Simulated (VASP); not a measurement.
All values below come from r2SCAN meta-GGA, VASP's PBE PAW potentials (set 64) (plane waves; VASP).

VASP ran on this input.

**INCAR**
```
! general
SYSTEM =SrTe
PREC   =Accurate
ENCUT  =480
LREAL  =.FALSE.
LASPH  =.TRUE.

! electronic loop
EDIFF  =1E-7
NELM   =100
ALGO   =Normal
LMAXMIX=4
LMIXTAU=.TRUE.

! smearing
ISMEAR =0
SIGMA  =0.05

! functional
METAGGA=R2SCAN

! ions
ISIF   =2

! output
LWAVE  =.FALSE.
LCHARG =.FALSE.
```

**KPOINTS**
```
Automatic mesh
0
G
6 6 6
0 0 0
```

File POSCAR:
```
SrTe
6.7105450
  0.0000000000   0.5000000261   0.5000000261
  0.5000000261   0.0000000000   0.5000000261
  0.5000000261   0.5000000261   0.0000000000
Sr Te
1 1
Cart
  0.0000000000   0.0000000000   0.0000000000
  0.5000000261   0.5000000261   0.5000000261
```

POTCAR, in this order: Sr_sv Te (PBE.64 set). Program: vasp_std.

Output of the run:

**OUTCAR**
```
 ion  position               nearest neighbor table
   1  0.000  0.000  0.000-   2 3.36   2 3.36   2 3.36   2 3.36   2 3.36   2 3.36
   2  0.500  0.500  0.500-   1 3.36   1 3.36   1 3.36   1 3.36   1 3.36   1 3.36
  LATTYP: Found a face centered cubic cell.
 ALAT       =     6.7105453500
 Subroutine PRICEL returns:
 Original cell was already a primitive cell.
 Subroutine GETGRP returns: Found 48 space group operations
The static configuration has the point symmetry O_h .
The dynamic configuration has the point symmetry O_h .
 Subroutine INISYM returns: Found 48 space group operations
 Subroutine IBZKPT returns following result:
 Found     16 irreducible k-points:

 Following reciprocal coordinates:
            Coordinates               Weight
  0.000000  0.000000  0.000000      1.000000
  0.166667  0.000000  0.000000      8.000000
  0.333333  0.000000  0.000000      8.000000
  0.500000  0.000000  0.000000      4.000000
  0.166667  0.166667  0.000000      6.000000
  0.333333  0.166667  0.000000     24.000000
  0.500000  0.166667  0.000000     24.000000
 -0.333333  0.166667  0.000000     24.000000
 -0.166667  0.166667  0.000000     12.000000
...
```

OSZICAR:
```
       N       E                     dE             d eps       ncg     rms          rms(c)
DAV:   1     0.325472326409E+02    0.32547E+02   -0.70329E+03   384   0.112E+03
DAV:   2    -0.443925476426E+02   -0.76940E+02   -0.71700E+02   484   0.204E+02
DAV:   3    -0.485429022872E+02   -0.41504E+01   -0.41161E+01   612   0.447E+01
DAV:   4    -0.486920703490E+02   -0.14917E+00   -0.14893E+00   556   0.699E+00
DAV:   5    -0.486943451214E+02   -0.22748E-02   -0.22744E-02   512   0.935E-01    0.128E+01
DAV:   6    -0.444858320476E+02    0.42085E+01   -0.19021E+00   548   0.885E+00    0.881E+00
DAV:   7    -0.453446559178E+02   -0.85882E+00   -0.87741E-01   548   0.924E+00    0.148E+00
DAV:   8    -0.452675636297E+02    0.77092E-01   -0.64301E-01   492   0.651E+00    0.241E+00
DAV:   9    -0.444154255419E+02    0.85214E+00   -0.19634E-01   388   0.466E+00    0.120E+00
DAV:  10    -0.445569801998E+02   -0.14155E+00   -0.38202E-02   480   0.198E+00    0.383E-01
DAV:  11    -0.445190883440E+02    0.37892E-01   -0.89966E-02   392   0.327E+00    0.918E-01
DAV:  12    -0.445551134330E+02   -0.36025E-01   -0.26909E-02   392   0.179E+00    0.392E-01
DAV:  13    -0.445889258087E+02   -0.33812E-01   -0.82303E-03   400   0.841E-01    0.275E-01
DAV:  14    -0.445958765298E+02   -0.69507E-02   -0.37051E-03   400   0.735E-01    0.145E-01
DAV:  15    -0.445957427227E+02    0.13381E-03   -0.80776E-04   464   0.302E-01    0.812E-02
DAV:  16    -0.445958886577E+02   -0.14593E-03   -0.19920E-04   468   0.149E-01    0.115E-01
DAV:  17    -0.445959578574E+02   -0.69200E-04   -0.22924E-05   460   0.590E-02    0.865E-02
DAV:  18    -0.445959677992E+02   -0.99418E-05   -0.49172E-05   428   0.807E-02    0.483E-02
DAV:  19    -0.445960161940E+02   -0.48395E-04   -0.43071E-05   480   0.739E-02    0.491E-03
DAV:  20    -0.445960249062E+02   -0.87122E-05   -0.86495E-06   600   0.285E-02    0.685E-03
DAV:  21    -0.445960244681E+02    0.43812E-06   -0.12897E-06   472   0.123E-02    0.515E-03
DAV:  22    -0.445960260604E+02   -0.15923E-05   -0.18416E-06   444   0.168E-02    0.161E-03
DAV:  23    -0.445960257874E+02    0.27305E-06   -0.40321E-07   488   0.641E-03    0.851E-04
DAV:  24    -0.445960260128E+02   -0.22549E-06   -0.53181E-08   296   0.283E-03    0.110E-03
DAV:  25    -0.445960260144E+02   -0.15507E-08   -0.12953E-08   276   0.111E-03
   1 F= -.44596026E+02 E0= -.44596026E+02  d E =-.165097E-11
```

### OUTCAR
```
------------------------ aborting loop because EDIFF is reached ----------------------------------------
  FORCE on cell =-STRESS in cart. coord.  units (eV):
  Direction    XX          YY          ZZ          XY          YZ          ZX
  --------------------------------------------------------------------------------------
  Total        0.0062709      0.0062709      0.0062709      0.0000000      0.0000000     -0.0000000
  in kB        0.1329928      0.1329928      0.1329928      0.0000000      0.0000000     -0.0000000
  external PRESSURE =       0.1329928 kB  Pullay stress =       0.0000000 kB
  volume of cell :       75.55
      direct lattice vectors                 reciprocal lattice vectors
     0.000000000  3.355272675  3.355272675    -0.149019185  0.149019185  0.149019185
     3.355272675  0.000000000  3.355272675     0.149019185 -0.149019185  0.149019185
     3.355272675  3.355272675  0.000000000     0.149019185  0.149019185 -0.149019185
 POSITION                                       TOTAL-FORCE (eV/Angst)
 -----------------------------------------------------------------------------------
      0.00000      0.00000      0.00000        -0.000000     -0.000000     -0.000000
      3.35527      3.35527      3.35527         0.000000      0.000000      0.000000
 -----------------------------------------------------------------------------------
    total drift:                                0.000000      0.000000      0.000000
  FREE ENERGIE OF THE ION-ELECTRON SYSTEM (eV)
  ---------------------------------------------------
  free  energy   TOTEN  =       -44.5960260144 eV

  energy  without entropy=      -44.5960260144  energy(sigma->0) =      -44.59602601
```
(Selected blocks of OUTCAR.)

The compound is SrTe in the rock salt structure. It was relaxed first.
